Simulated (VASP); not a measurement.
# SrGeB (SrGeB in the AlB2 type) (P-6m2) in VASP: a series of runs

The runs below take SrGeB (SrGeB in the AlB2 type) through single point, relaxation of cell and atoms, with PBE.

All numbers are computed with VASP 6.6.1; they aren't measurements. Logs are shortened: lines on timing, memory, paths and dates and some standing lists are left out, and cuts for length are marked.

### Step 1. The cell of the first run

Symmetry: P-6m2, No. 187, hexagonal system. The conventional cell has a = 3.712 Å, b = 3.712 Å, c = 4.748 Å, α = 90.00°, β = 90.00°, γ = 120.00°. Within 4.2 Å of Sr (site symmetry -6m2) lie 6 B at 3.20 Å and 6 Ge at 3.20 Å and 6 Sr at 3.71 Å. Within 2.8 Å of B (site symmetry -6m2) lie 3 Ge at 2.14 Å. Within 2.8 Å of Ge (site symmetry -6m2) lie 3 B at 2.14 Å.

### Step 2. Single point, PBE

The input, INCAR:

```
SYSTEM = SrGeB
PREC = Accurate
ENCUT = 520
EDIFF = 1E-6
ISMEAR = 0
SIGMA = 0.1
LREAL = .False.
LASPH = .True.
NELM = 80
ALGO = Normal
ISIF = 2
LWAVE = .False.
LCHARG = .True.
GGA = PE
LELF = .True.
LVHAR = .True.
NBANDS = 20
```

The input, KPOINTS:

```
regular mesh
0
Gamma
  6 6 4
  0 0 0
```

The input, POSCAR:

```
SrGeB
1.0
    3.7117387112     -0.0000023537      0.0000000000
   -1.8558673172      3.2144611930      0.0000000000
    0.0000000000      0.0000000000      4.7480229224
Sr B Ge
1 1 1
Direct
    0.0000000000      0.0000000000      0.0000000000
    0.3333333333      0.6666666667      0.5000000000
    0.6666666667      0.3333333333      0.5000000000
```

Potentials or basis: VASP PAW PBE potentials, release 64 (Sr_sv, B, Ge_d).

Started as:

```
$ cat potpaw_PBE.64/Sr_sv/POTCAR potpaw_PBE.64/B/POTCAR potpaw_PBE.64/Ge_d/POTCAR > POTCAR
$ mpirun -np 1 vasp_std > vasp.out
```

OUTCAR:

```text
SYSTEM = SrGeB
   PREC = Accurate
   ENCUT = 520
   EDIFF = 1E-6
   ISMEAR = 0
   LREAL = .False.
   LASPH = .True.
   NELM = 80
   ISIF = 2
   GGA = PE

 ion  position               nearest neighbor table
   1  0.000  0.000  0.000-   2 3.20   3 3.20   2 3.20   3 3.20   3 3.20   3 3.20   2 3.20   2 3.20
                             3 3.20   3 3.20   2 3.20   2 3.20
   2  0.333  0.667  0.500-   3 2.14   3 2.14   3 2.14   1 3.20   1 3.20   1 3.20   1 3.20   1 3.20
                             1 3.20
   3  0.667  0.333  0.500-   2 2.14   2 2.14   2 2.14   1 3.20   1 3.20   1 3.20   1 3.20   1 3.20
                             1 3.20

  LATTYP: Found a hexagonal cell.
 ALAT       =     3.7117387112
 C/A-ratio  =     1.2791910454

  Lattice vectors:

 A1 = (   3.7117387112,  -0.0000023537,   0.0000000000)
 A2 = (  -1.8558673172,   3.2144611930,   0.0000000000)
 A3 = (   0.0000000000,   0.0000000000,   4.7480229224)

Analysis of symmetry for initial positions (statically):
=====================================================================
 Subroutine PRICEL returns:
 Original cell was already a primitive cell.

 Routine SETGRP: Setting up the symmetry group for a
 hexagonal supercell.

 Subroutine GETGRP returns: Found 12 space group operations
 (whereof 12 operations were pure point group operations)
 out of a pool of 24 trial point group operations.

The static configuration has the point symmetry D_3h.

Analysis of symmetry for dynamics (positions and initial velocities):
=====================================================================
 Subroutine PRICEL returns:
 Original cell was already a primitive cell.

 Routine SETGRP: Setting up the symmetry group for a
 hexagonal supercell.

 Subroutine GETGRP returns: Found 12 space group operations
 (whereof 12 operations were pure point group operations)
 out of a pool of 24 trial point group operations.

The dynamic configuration has the point symmetry D_3h.

 Subroutine INISYM returns: Found 12 space group operations
 (whereof 12 operations are pure point group operations),
 and found     1 'primitive' translations

----------------------------------------------------------------------------------------

                                     Primitive cell

  volume of cell :      56.6498

[... 82 lines left out ...]
   LSORBIT =      F    spin-orbit coupling
   LASPH  =      T    aspherical Exc in radial PAW
   ENCUT  =  520.0 eV  38.22 Ry    6.18 a.u.   6.90  6.90  8.83*2*pi/ulx,y,z
   NELM   =     80;   NELMIN=  2; NELMDL= -5     # of ELM steps
   EDIFF  = 0.1E-05   stopping-criterion for ELM
   LREAL  =      F    real-space projection
   EDIFFG = 0.1E-04   stopping-criterion for IOM
   NSW    =      0    number of steps for IOM
   IBRION =     -1    ionic relax: 0-MD 1-quasi-New 2-CG
   NFREE  =      0    steps in history (QN), initial steepest desc. (CG)
   ISIF   =      2    stress and relaxation
   ISYM   =      2    0-nonsym 1-usesym 2-fastsym
   POTIM  = 0.5000    time-step for ionic-motion
   TEBEG  =    0.0;   TEEND  =   0.0 temperature during run
   PSTRESS=    0.0 pullay stress
   NELECT =      27.0000    total number of electrons
   NUPDOWN=      -1.0000    fix difference up-down
   EMIN   =  10.00;   EMAX   =-10.00  energy-range for DOS
   EFERMI =   0.00;   METHOD = LEGACY
   ISMEAR =     0;   SIGMA  =   0.10  broadening in eV -4-tet -1-fermi 0-gaus
   EFERMI_NEDOS =   21; number of points for ismear=-14 and -15
   IALGO  =     38    algorithm
   IMIX   =      4    mixing-type and parameters
     AMIX     =   0.40;   BMIX     =  1.00
     AMIX_MAG =   1.60;   BMIX_MAG =  1.00
  volume/ion in A,a.u.               =      18.88       127.43
  Fermi-wavevector in a.u.,A,eV,Ry     =   1.278782  2.416548 22.249398  1.635285
  Thomas-Fermi vector in A             =   2.411305
   LORBIT       =      0    0 simple, 1 ext, 2 COOP (PROOUT), +10 PAW based schemes
   GGA     = PE    functional components
   LHFCALC =     F    Hartree Fock is set to
   AEXX    =    0.0000 exact exchange contribution
   IVDW    =     0    specifies the selected vdW correction
   LEPSILON=     F    determine dielectric tensor
   LRPA    =     F    only Hartree local field effects (RPA)
 non-spin polarized calculation
 Gauss-broadening in eV      SIGMA  =   0.10
  energy-cutoff  :      520.00
  volume of cell :       56.65
 maximum number of plane-waves:      1542
 NGX is ok and might be reduce to    28
   NGX = 13   NGY = 13   NGZ = 17

 number of electron      26.9999998 magnetization

 Free energy of the ion-electron system (eV)
  ---------------------------------------------------
  ext. energy  EPLUGINS =         0.00000000
  ---------------------------------------------------
  free energy    TOTEN  =       -13.36643244 eV

  energy without entropy =      -13.35906434  energy(sigma->0) =      -13.36274839

 E-fermi :   4.9537     XC(G=0): -10.2949

 val. band max:        4.8845225477   @ k =   0.1667  -0.0000   0.0000
 cond. band min:       4.9764166148   @ k =   0.3333  -0.0000   0.2500
 fundamental gap:      0.0918940671
 Fermi energy:         4.9536641460

 k-point     1 :       0.0000    0.0000    0.0000
  band No.  band energies     occupation
      1     -30.2260      2.00000
      2     -19.4295      2.00000
      3     -19.4007      2.00000
      4     -19.4007      2.00000
      5     -19.3931      2.00000
      6     -19.3931      2.00000
[... 472 lines left out ...]
     19      10.5392      0.00000
     20      11.2701      0.00000

------------------------ aborting loop because EDIFF is reached ----------------------------------------

  FORCE on cell =-STRESS in cart. coord.  units (eV):
  Direction    XX          YY          ZZ          XY          YZ          ZX
  --------------------------------------------------------------------------------------
  -------------------------------------------------------------------------------------
  Total       -0.0084398     -0.0084398      0.0265688     -0.0000000     -0.0000000     -0.0000000
  in kB       -0.2386961     -0.2386961      0.7514230     -0.0000000     -0.0000000     -0.0000000
  external PRESSURE =       0.0913436 kB  Pullay stress =       0.0000000 kB

 VOLUME and BASIS-vectors are now :
 -----------------------------------------------------------------------------
  energy-cutoff  :      520.00
  volume of cell :       56.65
      direct lattice vectors                 reciprocal lattice vectors
     3.711738711 -0.000002354  0.000000000     0.269415615  0.155546950  0.000000000
    -1.855867317  3.214461193  0.000000000     0.000000197  0.311094241  0.000000000
     0.000000000  0.000000000  4.748022922     0.000000000  0.000000000  0.210613979

 POSITION                                       TOTAL-FORCE (eV/Angst)
 -----------------------------------------------------------------------------------
      0.00000      0.00000      0.00000        -0.000000     -0.000000      0.000000
      0.00000      2.14297      2.37401         0.000000      0.000000      0.000000
      1.85587      1.07149      2.37401        -0.000000      0.000000      0.000000
 -----------------------------------------------------------------------------------
    total drift:                                0.000001     -0.000001      0.000000

  FREE ENERGIE OF THE ION-ELECTRON SYSTEM (eV)
  ---------------------------------------------------
  free  energy   TOTEN  =       -13.3664324424 eV

  energy  without entropy=      -13.3590643368  energy(sigma->0) =      -13.36274839
```

OSZICAR:

```text
N       E                     dE             d eps       ncg     rms          rms(c)
DAV:   1     0.200909056213E+03    0.20091E+03   -0.13332E+04   980   0.261E+03
DAV:   2     0.103552181526E+02   -0.19055E+03   -0.18259E+03   860   0.610E+02
DAV:   3    -0.129335855771E+02   -0.23289E+02   -0.23013E+02   972   0.126E+02
DAV:   4    -0.139048361077E+02   -0.97125E+00   -0.96874E+00  1208   0.237E+01
DAV:   5    -0.139349532466E+02   -0.30117E-01   -0.30100E-01  1144   0.378E+00    0.178E+01
DAV:   6    -0.133947494170E+02    0.54020E+00   -0.17022E+00  1228   0.693E+00    0.121E+01
DAV:   7    -0.133700010216E+02    0.24748E-01   -0.25307E-01  1180   0.268E+00    0.356E+00
DAV:   8    -0.133662357055E+02    0.37653E-02   -0.40516E-02  1268   0.106E+00    0.443E-01
DAV:   9    -0.133663829741E+02   -0.14727E-03   -0.19653E-03  1120   0.358E-01    0.139E-01
DAV:  10    -0.133664297897E+02   -0.46816E-04   -0.10523E-04  1168   0.859E-02    0.218E-02
DAV:  11    -0.133664319044E+02   -0.21147E-05   -0.22121E-05  1216   0.512E-02    0.818E-03
DAV:  12    -0.133664324424E+02   -0.53797E-06   -0.26340E-06   884   0.161E-02
   1 F= -.13366432E+02 E0= -.13362748E+02  d E =-.736811E-02
```

Wall time 16 s (1 thread of Intel Xeon 6975P-C (Granite Rapids), shared host); peak memory 0.18 GiB.

What came out:

| Property | Result |
| --- | --- |
| Free energy | -13.3664 eV |
| Pressure | 0.0 GPa |

Levels at points of the mesh, in eV from the Fermi level:
```
           k point  band 12  band 13  band 14  band 15  band 16  band 17
(0.00, 0.00, 0.00)    -1.16    -1.16    -0.62     1.69     3.86     3.86
(0.50, 0.00, 0.00)    -2.59    -2.29    -0.19     1.25     2.81     4.17
(0.00, 0.00, 0.50)    -0.88    -0.88     1.99     2.06     2.62     2.62
(0.50, 0.00, 0.50)    -2.95    -1.70    -1.35     1.74     3.78     4.69
```

### Step 3. Relaxation of cell and atoms, PBE

This run uses another cell than the first one, of 28.60 Å³/atom, 1.514 times its volume.

The input, INCAR:

```
SYSTEM = SrGeB
ALGO = Normal
EDIFF = 1E-7
EDIFFG = -0.05
ENCUT = 600
GGA = PE
IBRION = 2
ISIF = 3
ISMEAR = 0
LASPH = .True.
LCHARG = .False.
LREAL = .False.
LWAVE = .False.
NELM = 60
NSW = 100
PREC = Accurate
SIGMA = 0.1
```

The input, KPOINTS:

```
k-points
0
Gamma
  6 6 4
  0 0 0
```

The input, POSCAR:

```
SrGeB
1.0
    4.5523700000      0.0000000000      0.0000000000
   -2.2761800000      3.9424600000      0.0000000000
    0.0000000000      0.0000000000      4.7799800000
Sr B Ge
1 1 1
Direct
    0.0000000000      0.0000000000      0.0000000000
    0.3333333300      0.6666666700      0.5000000000
    0.6666666700      0.3333333300      0.5000000000
```

Potentials or basis: VASP PAW PBE potentials, release 64 (Sr_sv, B, Ge_d).

Started as:

```
$ cat potpaw_PBE.64/Sr_sv/POTCAR potpaw_PBE.64/B/POTCAR potpaw_PBE.64/Ge_d/POTCAR > POTCAR
$ mpirun -np 1 vasp_std > vasp.out
```

It took 3.7 min on 1 thread of Intel Xeon 6975P-C (Granite Rapids), shared host; peak memory 0.26 GiB.

Results (log left out):

| Item | Value |
| --- | --- |
| Free energy | -13.3697 eV |
| Relaxed volume | 18.90 Å³/atom |
| Relaxed cell | a = 3.714 Å, b = 3.714 Å, c = 4.746 Å, α = 90.00°, β = 90.00°, γ = 120.00° |
| Space group after relaxing (to 0.05 Å) | P-6m2 (No. 187) |
| Energy gained by relaxing | 682.3 meV/atom |
| Ionic steps | 11 |
| Pressure after relaxing | 0.0 GPa |

Stress tensor (GPa, compression positive):
```
-0.08  0.00  0.00
 0.00 -0.08  0.00
 0.00  0.00  0.14
```

The path:
```csv
step,energy change (eV),largest force (eV/Å),pressure (GPa),volume (Å³)
1,0.0000,0.0000,-10.73,85.79
2,-1.6389,0.0000,-7.16,64.02
3,-1.9290,0.0000,-1.99,57.39
4,-1.2827,0.0000,26.75,45.44
5,-1.9576,0.0000,0.57,55.54
6,-1.9598,0.0000,1.49,54.96
7,-2.0341,0.0000,1.55,55.31
8,-2.0395,0.0000,1.87,55.43
9,-2.0399,0.0000,1.81,55.42
10,-2.0445,0.0000,-1.01,57.45
11,-2.0469,0.0000,0.00,56.69
```

Final structure:
```cif
data_structure
_symmetry_space_group_name_H-M 'P 1'
_symmetry_Int_Tables_number 1
_cell_length_a 3.7139
_cell_length_b 3.7139
_cell_length_c 4.7462
_cell_angle_alpha 90.000
_cell_angle_beta 90.000
_cell_angle_gamma 120.000
_cell_volume 56.69
loop_
_atom_site_label
_atom_site_type_symbol
_atom_site_fract_x
_atom_site_fract_y
_atom_site_fract_z
_atom_site_occupancy
Sr1 Sr 0.00000 0.00000 0.00000 1
B1 B 0.33333 0.66667 0.50000 1
Ge1 Ge 0.66667 0.33333 0.50000 1
```

Levels at points of the mesh, in eV from the Fermi level:
```csv
k point,band 10,band 11,band 12,band 13,band 14,band 15,band 16,band 17
"(0.00, 0.00, 0.00)",-11.65,-2.63,-1.16,-1.16,-0.62,1.67,3.86,3.86
"(0.50, 0.00, 0.00)",-9.11,-7.38,-2.59,-2.29,-0.19,1.24,2.81,4.17
"(0.00, 0.00, 0.50)",-10.92,-4.87,-0.88,-0.88,1.97,2.06,2.61,2.61
"(0.50, 0.00, 0.50)",-9.38,-6.92,-2.95,-1.70,-1.35,1.73,3.79,4.69
```

Caveat: the volume moved by over 15 % at a fixed basis, so the end points are rough; the relaxation stopped at a loose force limit of 0.05 eV/Å, so its end isn't a converged minimum.
